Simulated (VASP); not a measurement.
# RuSe (Pm-3m) in VASP: further runs, part 2 of 2

VASP 6.6.1. Earlier steps stand in the parts before.

### 4 Single point, PBEsol+U, collinear spin, antiferromagnetic start

This run uses another cell than the first one: it holds 4 atoms, not 2.

Input file INCAR:

```
ALGO = Fast
EDIFF = 1E-6
ENCUT = 520
GGA = PS
ISIF = 2
ISMEAR = 0
ISPIN = 2
LASPH = True
LCHARG = True
LDAU = True
LDAUJ = 0 0
LDAUL = 2 -1
LDAUPRINT = 1
LDAUTYPE = 2
LDAUU = 7 0
LELF = True
LMAXMIX = 4
LORBIT = 11
LREAL = False
LVHAR = True
LWAVE = False
MAGMOM = 1 -1 0 0
NBANDS = 32
NELM = 60
PREC = Accurate
SIGMA = 0.05
```

Input file KPOINTS:

```
k-points
0
Gamma
  6 6 3
```

Input file POSCAR:

```
RuSe
1.0
    3.1876923100      0.0000000000      0.0000000000
    0.0000000000      3.1876923100      0.0000000000
    0.0000000000      0.0000000000      6.3753846200
Ru Se
2 2
Direct
    0.0000000000      0.0000000000      0.0000000000
    0.0000000000      0.0000000000      0.5000000000
    0.5000000000      0.5000000000      0.2500000000
    0.5000000000      0.5000000000      0.7500000000
```

Started as:

```
$ cat potpaw_PBE.64/Ru_pv/POTCAR potpaw_PBE.64/Se/POTCAR > POTCAR
$ mpirun -np 1 vasp_std > vasp.out
```

Wall time 3 min (1 thread of AMD EPYC 7R43 (Zen 3), shared host); peak memory 0.18 GiB.

The run converged. Its results:

```
Free energy                                           : -13.8185 eV
Pressure                                              : 13.8 GPa
Band gap on the k mesh                                : none (metal or under the smearing width)
Net moment                                            : 0.00 μB per cell
Site moments                                          : Ru +2.88, -2.88; Se +0.00 μB
Valence electrons inside the program's atomic spheres : Ru 12.40; Se 3.90
```

Stress tensor (GPa, compression positive):
```
13.90  0.00  0.00
 0.00 13.90  0.00
 0.00  0.00 13.56
```

Levels at points of the mesh, in eV from the Fermi level:
Spin up:
| k point | band 16 | band 17 | band 18 | band 19 | band 20 | band 21 | band 22 | band 23 | band 24 | band 25 |
| --- | --- | --- | --- | --- | --- | --- | --- | --- | --- | --- |
| (0.00, 0.00, 0.00) | -1.58 | -1.53 | -1.52 | -1.52 | -0.76 | -0.76 | 1.36 | 2.25 | 3.83 | 3.83 |
| (0.50, 0.00, 0.00) | -4.17 | -2.97 | -1.61 | -0.77 | 0.21 | 0.37 | 1.42 | 3.15 | 3.33 | 3.62 |
| (0.50, 0.50, 0.00) | -3.00 | -3.00 | -2.48 | -2.03 | 0.20 | 2.13 | 2.13 | 2.15 | 2.41 | 2.85 |
Spin down:
| k point | band 17 | band 18 | band 19 | band 20 | band 21 | band 22 | band 23 | band 24 |
| --- | --- | --- | --- | --- | --- | --- | --- | --- |
| (0.00, 0.00, 0.00) | -1.53 | -1.52 | -1.52 | -0.76 | -0.76 | 1.36 | 2.25 | 3.83 |
| (0.50, 0.00, 0.00) | -2.97 | -1.61 | -0.77 | 0.21 | 0.37 | 1.42 | 3.15 | 3.33 |
| (0.50, 0.50, 0.00) | -3.00 | -2.48 | -2.03 | 0.20 | 2.13 | 2.13 | 2.15 | 2.41 |

Eigenvalues of the final occupation matrices:
```csv
site,spin,trace,eigenvalues
site 1 d,1,4.47,0.88 0.89 0.90 0.90 0.90
site 1 d,2,1.58,0.19 0.19 0.19 0.24 0.78
site 2 d,1,1.58,0.19 0.19 0.19 0.24 0.78
site 2 d,2,4.47,0.88 0.89 0.90 0.90 0.90
```

Caveat: the PAW data sets were made with another functional, which shifts forces and pressure a little.

### 5 Single point, PBEsol+U, collinear spin, ferromagnetic start

Input file INCAR:

```
  PREC = Accurate
  ENCUT = 520
  EDIFF = 1E-6
  ISMEAR = 0
  SIGMA = 0.05
  LREAL = F
  LASPH = T
  NELM = 80
  ALGO = Fast
  ISIF = 2
  LWAVE = F
  LCHARG = T
  ISPIN = 2
  MAGMOM = 1 0
  LORBIT = 11
  NUPDOWN = 0
  LMAXMIX = 4
  LDAU = T
  LDAUTYPE = 2
  LDAUL = 2 -1
  LDAUU = 7 0
  LDAUJ = 0 0
  LDAUPRINT = 1
  GGA = PS
  LELF = T
  LVHAR = T
```

Input file KPOINTS:

```
regular mesh
0
Gamma
  6 6 6
```

Input file POSCAR:

```
RuSe
1.0
    3.1876923100      0.0000000000      0.0000000000
    0.0000000000      3.1876923100      0.0000000000
    0.0000000000      0.0000000000      3.1876923100
Ru Se
1 1
Direct
    0.0000000000      0.0000000000      0.0000000000
    0.5000000000      0.5000000000      0.5000000000
```

Started as:

```
$ cat potpaw_PBE.64/Ru_pv/POTCAR potpaw_PBE.64/Se/POTCAR > POTCAR
$ mpirun -np 1 vasp_std > vasp.out
```

Run time: 1.7 min. Hardware: 1 thread of AMD EPYC 7R43 (Zen 3), shared host; peak memory 0.12 GiB.

It converged, with:

| Property | Result |
| --- | --- |
| Free energy | -5.2947 eV |
| Pressure | -16.1 GPa |
| Net moment | 0.00 μB per cell |
| Site moments | Ru -0.04; Se +0.01 μB |
| Valence electrons inside the program's atomic spheres | Ru 12.54; Se 3.69 |

Eigenvalues of the final occupation matrices:
```tsv
site	spin	trace	eigenvalues
site 1 d	1	3.07	0.43 0.43 0.74 0.74 0.74
site 1 d	2	3.12	0.52 0.52 0.69 0.69 0.69
```

Caveat: the PAW data sets were made with another functional, which shifts forces and pressure a little; the total moment is fixed, so each spin has its own Fermi level. The state reached can hang on the start; a lower one may exist.

### 6 Single point, PBEsol+U, collinear spin, ferromagnetic start

Input file INCAR:

```
SYSTEM = RuSe
ALGO = Normal
EDIFF = 1E-7
ENCUT = 520
GGA = PS
ISIF = 2
ISMEAR = 0
ISPIN = 2
LASPH = .TRUE.
LCHARG = .TRUE.
LDAU = .TRUE.
LDAUJ = 0 0
LDAUL = 2 -1
LDAUPRINT = 1
LDAUTYPE = 2
LDAUU = 3 0
LELF = .TRUE.
LMAXMIX = 4
LORBIT = 11
LREAL = .FALSE.
LVHAR = .TRUE.
LWAVE = .FALSE.
MAGMOM = 1 0
NBANDS = 21
NELM = 60
PREC = Accurate
SIGMA = 0.05
```

Input file KPOINTS:

```
k-points
0
G
  6 6 6
  0 0 0
```

POSCAR is that of step 5.

Potentials or basis: VASP PAW PBE potentials, release 64 (Ru_pv, Se).

Started as:

```
$ cat potpaw_PBE.64/Ru_pv/POTCAR potpaw_PBE.64/Se/POTCAR > POTCAR
$ mpirun -np 1 vasp_std > vasp.out
```

Run time: 47 s. Hardware: 1 thread of AMD EPYC 7R43 (Zen 3), shared host; peak memory 0.13 GiB.

The run converged. Its results:

| Property | Result |
| --- | --- |
| Free energy | -10.0227 eV |
| Pressure | -13.1 GPa |
| Band gap on the k mesh | none (metal or under the smearing width) |
| Net moment | 1.41 μB per cell |
| Site moments | Ru +1.45; Se -0.01 μB |
| Valence electrons inside the program's atomic spheres | Ru 12.48; Se 3.73 |

Levels at points of the mesh, in eV from the Fermi level:
Spin up:
```
           k point  band 8  band 9  band 10  band 11  band 12  band 13  band 14  band 15
(0.00, 0.00, 0.00)   -1.53   -1.53    -1.52    -1.52    -1.52     2.43     8.41     8.41
(0.50, 0.00, 0.00)   -4.03   -1.37    -0.91     2.58     2.58     5.47     6.22     8.79
(0.50, 0.50, 0.00)   -2.48   -2.48    -1.48    -1.01     0.10     2.68    10.35    10.35
(0.50, 0.50, 0.50)   -0.95   -0.95     2.17     2.17     2.17     2.65     2.65     2.65
```
Spin down:
```csv
k point,band 6,band 7,band 8,band 9,band 10,band 11,band 12,band 13
"(0.00, 0.00, 0.00)",-2.83,-1.53,-1.53,-1.53,-0.02,-0.02,-0.02,2.72
"(0.50, 0.00, 0.00)",-3.25,-3.25,-2.11,0.18,1.25,3.30,3.30,5.60
"(0.50, 0.50, 0.00)",-5.83,-2.69,-1.11,-1.11,-0.19,0.07,1.38,3.79
"(0.50, 0.50, 0.50)",-6.68,-6.68,1.45,1.45,2.77,2.77,2.77,3.27
```

Eigenvalues of the final occupation matrices:
```csv
site,spin,trace,eigenvalues
site 1 d,1,3.80,0.70 0.70 0.70 0.84 0.84
site 1 d,2,2.35,0.45 0.45 0.49 0.49 0.49
```

Caveat: the PAW data sets were made with another functional, which shifts forces and pressure a little.

### 7 Summary

```tsv
level	spin	U	fixed moment (μB)	k mesh	supercell matrix	gap on the mesh (eV)	pressure (GPa)	moment (μB)
PBE+U	collinear, ferromagnetic start	Ru d U = 3 eV	4	6 × 6 × 6	-	-	28.1	4.00
PBEsol+U	collinear, ferromagnetic start	Ru d U = 7 eV	-	6 × 6 × 6	-	none	-1.0	1.86
PBEsol+U	collinear, antiferromagnetic start	Ru d U = 7 eV	-	6 × 6 × 3	[1, 0, 0, 0, 1, 0, 0, 0, 2]	none	13.8	0.00
PBEsol+U	collinear, ferromagnetic start	Ru d U = 7 eV	0	6 × 6 × 6	-	-	-16.1	0.00
PBEsol+U	collinear, ferromagnetic start	Ru d U = 3 eV	-	6 × 6 × 6	-	none	-13.1	1.41
```

Alike in all rows: task single point; potentials or basis VASP PAW PBE potentials, release 64 (Ru_pv, Se); cell as given; cutoff (eV) 520; smearing gaussian 0.05 eV.

Every run on the cell as given and a fine mesh finds a metal. The pressure there spans -16.1 GPa (PBEsol+U) to 28.1 GPa (PBE+U); a positive pressure means that this level wants a larger cell, a negative one a smaller.

Caveats: the PAW data sets were made with another functional, which shifts forces and pressure a little (some runs); the total moment is fixed, so each spin has its own Fermi level (some runs); the moment is held away from its start (some runs); the pressure on the cell as given is tens of GPa (some runs).

Absolute energies hang on the potentials; compare differences alone.
